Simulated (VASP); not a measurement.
AlB$_{2}$ (AlB2 type) is relaxed at rising pressure, each step from the one before. Symmetry mostly holds the structure type, and other phases were not tried. The mesh follows the cell, and a change of mesh leaves a small step in the series.

Here is the system:

AlB$_{2}$ is taken in the hexagonal space group P6/mmm (No. 191), Pearson symbol hP3. Lattice parameters: a = b = 2.9715 Å, c = 3.2401 Å, α = β = 90.00°, γ = 120.00°. Al on 1a is coordinated by 12 B at 2.360 Å and 6 Al at 2.971 Å. B on 2d has 3 B at 1.716 Å and 6 Al at 2.360 Å. (Neighbours: up to the widest gap in distance over summed covalent radii, below 1.35, at either atom; cation-cation and far metal-metal contacts left out.)

Level of theory: LDA (Ceperley-Alder, Perdew-Zunger), VASP's LDA PAW potentials (set 64) (plane waves; VASP 6.6.1). Run with 620 eV cut-off, 12×12×9 Γ-centred mesh, first-order Methfessel-Paxton smearing of 0.10 eV, potentials Al B.

| P (GPa) | V (Å³/atom) | H − H(0) (eV/atom) | space group | gap on the mesh (eV) | k-mesh |
|---|---|---|---|---|---|
| 0 | 8.26 | 0.000 | P6/mmm | 0.00 | 12×12×9 |
| 5 | 8.07 | 0.253 | P6/mmm | 0.00 | 12×12×10 |
| 10 | 7.88 | 0.502 | P6/mmm | 0.00 | 12×12×10 |
| 20 | 7.57 | 0.984 | P6/mmm | 0.00 | 12×12×10 |
| 30 | [?] | [?] | P6/mmm | 0.00 | 12×12×10 |
| 45 | [?] | [?] | P6/mmm | 0.00 | 12×12×10 |

Task: Complete the blanks.

Result: 
- 45, V (Å³/atom): 6.99
- 45, H − H(0) (eV/atom): 2.117
- 30, V (Å³/atom): 7.31
- 30, H − H(0) (eV/atom): 1.448

Pressures at which the relaxation failed are left out.

The compound is AlB2 in the AlB2 type structure. The electron count is odd and the run is not spin-polarised, which forces a metal.
